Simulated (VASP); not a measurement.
These are PBE GGA, VASP's PBE PAW potentials (set 64) (plane waves; VASP) values and carry that method's errors.

VASP ran on this input.

**INCAR**
```
! general
SYSTEM  = Ge(100) with 1 F and Cl
PREC    = Normal
ENCUT   = 450
LREAL   = Auto
LASPH   = .TRUE.
SYMPREC = 1E-4

! electronic loop
EDIFF   = 1E-6
NELM    = 100
NELMIN  = 4
ALGO    = Normal
LMAXMIX = 4

! smearing
ISMEAR  = 0
SIGMA   = 0.05

! functional
GGA     = PE

! output
LWAVE   = .FALSE.
LCHARG  = .FALSE.
LORBIT  = 11
LVHAR   = .TRUE.

! other
LDIPOL  = .TRUE.
IDIPOL  = 3
DIPOL   = 0.5 0.5 0.5
```

### POSCAR
```
Ge(100) with 1 F and Cl
1
    8.1458700000     0.0000000000     0.0000000000
    0.0000000000     8.1458700000     0.0000000000
    0.0000000000     0.0000000000    28.0804000000
Ge H F Cl
32 8 1 3
Direct
  0.0000000000   0.9999802275   0.3014019413
  0.2500087167   0.9999918170   0.3516291775
  0.2500007324   0.2487176498   0.4034811892
  0.0000000000   0.2505929447   0.4551756577
  0.0000000000   0.0000821669   0.5079499253
  0.2501820379   0.9996742863   0.5618705821
  0.2512069018   0.2571585332   0.6124865722
  0.0000000000   0.3429651779   0.6571993050
  0.0000000000   0.4999911523   0.3015402659
  0.2499773461   0.4999791932   0.3519574493
  0.2500363191   0.7512463992   0.4034848626
  0.0000000000   0.7494535656   0.4551785391
  0.0000000000   0.4999361699   0.5063761191
  0.2499943603   0.4998689966   0.5573099155
  0.2500551828   0.7421675791   0.6124796646
  0.0000000000   0.6609623722   0.6586038240
  0.5000000000   0.9999873621   0.3013971489
  0.7499912833   0.9999918170   0.3516291775
  0.7499992676   0.2487176498   0.4034811892
  0.5000000000   0.2505056528   0.4551802880
  0.5000000000   0.9998797441   0.5079324466
  0.7498179621   0.9996742863   0.5618705821
  0.7487930982   0.2571585332   0.6124865722
  0.5000000000   0.3411028571   0.6586127047
  0.5000000000   0.5000016507   0.3015445626
  0.7500226539   0.4999791932   0.3519574493
  0.7499636809   0.7512463992   0.4034848626
  0.5000000000   0.7493826267   0.4552046729
  0.5000000000   0.4997839031   0.5064257879
  0.7500056397   0.4998689966   0.5573099155
  0.7499448172   0.7421675791   0.6124796646
  0.5000000000   0.6594500607   0.6585913071
  0.0000000000   0.1501152905   0.2676623614
  0.0000000000   0.8498646397   0.2676533349
  0.0000000000   0.6502226371   0.2677286961
  0.0000000000   0.3497808935   0.2677294921
  0.5000000000   0.1501239650   0.2676587254
  0.5000000000   0.8498678426   0.2676529034
  0.5000000000   0.6502220185   0.2677287377
  0.5000000000   0.3497849201   0.2677309902
  0.0000000000   0.2646156250   0.7169751217
  0.0000000000   0.7531348183   0.7310335599
  0.5000000000   0.2477900800   0.7309071986
  0.5000000000   0.7521457268   0.7309135565
```

**KPOINTS**
```
Automatic mesh
0
Gamma
4 4 1
0 0 0
```

POTCAR, in this order: Ge H F Cl (PBE.64 set). Program: vasp_std. Read from the step before: WAVECAR.

The resulting files:

OSZICAR:
```
       N       E                     dE             d eps       ncg     rms          rms(c)
DAV:   1    -0.181000220866E+03   -0.18100E+03   -0.16529E-04  2796   0.480E-02    0.224E-02
DAV:   2    -0.181000201181E+03    0.19686E-04   -0.48414E-05  2300   0.283E-02    0.927E-03
DAV:   3    -0.181000199084E+03    0.20971E-05   -0.34745E-05  2484   0.146E-02    0.863E-03
DAV:   4    -0.181000199778E+03   -0.69447E-06   -0.65662E-06  2012   0.885E-03
   1 F= -.18100020E+03 E0= -.18100020E+03  d E =-.636361E-13
```

OUTCAR:
```
------------------------ aborting loop because EDIFF is reached ----------------------------------------
  FORCE on cell =-STRESS in cart. coord.  units (eV):
  Direction    XX          YY          ZZ          XY          YZ          ZX
  --------------------------------------------------------------------------------------
  Total        1.7388406      5.7963213     -3.6278286      0.0000000      0.3053966      0.0000000
  in kB        1.4951753      4.9840776     -3.1194577      0.0000000      0.2626011      0.0000000
  external PRESSURE =       1.1199317 kB  Pullay stress =       0.0000000 kB
  volume of cell :     1863.28
      direct lattice vectors                 reciprocal lattice vectors
     8.145870000  0.000000000  0.000000000     0.122761596  0.000000000  0.000000000
     0.000000000  8.145870000  0.000000000     0.000000000  0.122761596  0.000000000
     0.000000000  0.000000000 28.080400000     0.000000000  0.000000000  0.035612028
 POSITION                                       TOTAL-FORCE (eV/Angst)
 -----------------------------------------------------------------------------------
      0.00000      8.14571      8.46349         0.000000      0.005879      0.103252
      2.03654      8.14580      9.87389         0.000381     -0.002771      0.004608
      2.03647      2.02602     11.32991         0.000612     -0.001456      0.000772
      0.00000      2.04130     12.78151         0.000000     -0.052525      0.058344
      0.00000      0.00067     14.26344         0.000000     -0.013784      0.186388
      2.03795      8.14322     15.77755         0.007959     -0.012171      0.044835
      2.04630      2.09478     17.19887         0.018854      0.033412     -0.086096
      0.00000      2.79375     18.45442         0.000000      0.019096      0.035280
      0.00000      4.07286      8.46737         0.000000     -0.000492      0.023242
      2.03628      4.07277      9.88311        -0.000023     -0.001071      0.039280
      2.03676      6.11956     11.33002         0.002441     -0.002746      0.001943
      0.00000      6.10495     12.78160         0.000000      0.049190      0.064011
      0.00000      4.07242     14.21924         0.000000     -0.001189     -0.062289
      2.03642      4.07187     15.64949        -0.006684      0.017277     -0.067405
      2.03692      6.04560     17.19867         0.010445     -0.030759     -0.084209
      0.00000      5.38411     18.49386         0.000000     -0.111058     -0.216071
      4.07294      8.14577      8.46335         0.000000     -0.001417      0.109481
      6.10933      8.14580      9.87389        -0.000381     -0.002771      0.004608
      6.10940      2.02602     11.32991        -0.000612     -0.001456      0.000772
      4.07294      2.04059     12.78164         0.000000     -0.058059      0.061566
      4.07294      8.14489     14.26295         0.000000      0.004858      0.171918
      6.10792      8.14322     15.77755        -0.007959     -0.012171      0.044835
      6.09957      2.09478     17.19887        -0.018854      0.033412     -0.086096
      4.07294      2.77858     18.49411         0.000000      0.120796     -0.198518
      4.07294      4.07295      8.46749         0.000000     -0.000707      0.025165
      6.10959      4.07277      9.88311         0.000023     -0.001071      0.039280
      6.10911      6.11956     11.33002        -0.002441     -0.002746      0.001943
      4.07294      6.10437     12.78233         0.000000      0.037439      0.065802
      4.07294      4.07117     14.22064         0.000000      0.006149     -0.077298
      6.10945      4.07187     15.64949         0.006684      0.017277     -0.067405
      6.10895      6.04560     17.19867        -0.010445     -0.030759     -0.084209
      4.07294      5.37179     18.49351         0.000000     -0.113378     -0.246492
      0.00000      1.22282      7.51607         0.000000      0.055868     -0.034357
      0.00000      6.92289      7.51581         0.000000     -0.057399     -0.034062
      0.00000      5.29663      7.51793         0.000000      0.037136     -0.011208
      0.00000      2.84927      7.51795         0.000000     -0.041125     -0.012801
      4.07294      1.22289      7.51596         0.000000      0.055775     -0.034454
      4.07294      6.92291      7.51580         0.000000     -0.057815     -0.034608
      4.07294      5.29662      7.51793         0.000000      0.037171     -0.011170
      4.07294      2.84930      7.51799         0.000000     -0.040105     -0.011852
      0.00000      2.15552     20.13295         0.000000      0.047407     -0.128756
      0.00000      6.13494     20.52771         0.000000      0.064278      0.152984
      4.07294      2.01847     20.52417         0.000000     -0.049270      0.159992
      4.07294      6.12688     20.52435         0.000000      0.057851      0.189058
 -----------------------------------------------------------------------------------
    total drift:                                0.000000      0.045811     -0.091939
  FREE ENERGIE OF THE ION-ELECTRON SYSTEM (eV)
  ---------------------------------------------------
  free  energy   TOTEN  =      -181.0001997780 eV

  energy  without entropy=     -181.0001997780  energy(sigma->0) =     -181.00019978

 total charge

# of ion       s       p       d       tot
------------------------------------------
    1        1.103   1.368   0.081   2.552
    2        1.122   1.235   0.053   2.410
    3        1.130   1.204   0.054   2.388
    4        1.134   1.200   0.053   2.387
    5        1.139   1.167   0.050   2.356
    6        1.141   1.149   0.050   2.339
    7        1.142   1.196   0.050   2.389
    8        1.123   1.104   0.122   2.350
    9        1.103   1.365   0.081   2.549
   10        1.123   1.226   0.052   2.401
   11        1.130   1.204   0.054   2.388
   12        1.134   1.199   0.053   2.386
   13        1.132   1.213   0.056   2.401
   14        1.131   1.219   0.054   2.404
   15        1.142   1.192   0.050   2.385
   16        1.127   1.137   0.092   2.355
   17        1.103   1.369   0.081   2.553
   18        1.122   1.235   0.053   2.410
   19        1.130   1.204   0.054   2.388
   20        1.134   1.199   0.053   2.386
   21        1.139   1.169   0.050   2.357
   22        1.141   1.149   0.050   2.339
   23        1.142   1.196   0.050   2.389
   24        1.127   1.134   0.092   2.354
   25        1.103   1.365   0.081   2.549
   26        1.123   1.226   0.052   2.401
   27        1.130   1.204   0.054   2.388
   28        1.134   1.199   0.053   2.386
   29        1.132   1.213   0.056   2.401
   30        1.131   1.219   0.054   2.404
   31        1.142   1.192   0.050   2.385
   32        1.128   1.133   0.092   2.353
   33        0.539   0.014   0.000   0.553
   34        0.539   0.014   0.000   0.553
   35        0.538   0.014   0.000   0.552
   36        0.538   0.014   0.000   0.552
   37        0.539   0.014   0.000   0.553
   38        0.539   0.014   0.000   0.553
   39        0.538   0.014   0.000   0.552
   40        0.538   0.014   0.000   0.552
...
```
(Selected blocks of OUTCAR.)

This is a single-point run at fixed atoms and cell: the electronic loop converged, but the geometry is not relaxed at these settings, and forces of up to 0.27 eV/Å remain.  At this cut-off the stress carries a Pulay error, which pulls relaxed volumes low.

The cell is a thin slab with vacuum, built from Ge (diamond).
